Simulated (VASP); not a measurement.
Energy against volume of Ni$_{3}$Fe (L1_2). Calculation: PBE GGA with D4 dispersion, VASP's PBE PAW potentials (set 64) (plane waves; VASP 6.6.1). Numerical set-up: 520 eV cut-off, 9×9×9 Γ-centred mesh, first-order Methfessel-Paxton smearing of 0.10 eV, potentials Fe Ni.

```tsv
V (Å³/atom)	E (eV/atom)
10.488	-6.67127
10.812	-6.67672
11.137	-6.66995
11.461	-6.65327
```

### Question
Fit these four points and predict the energy of the run at 10.163 Å³/atom.

### Answer
A cubic in V^(−2/3), the third-order Birch-Murnaghan form, passes through the four points with V0 = 10.78 Å³/atom and B0 = 203 GPa, and gives -6.6508 eV/atom there. The run gave -6.6507 eV/atom, +0.2 meV/atom from the fit; all five points give B0 = 204 GPa.

The compound is Ni3Fe in the L1_2 structure. It was relaxed first.
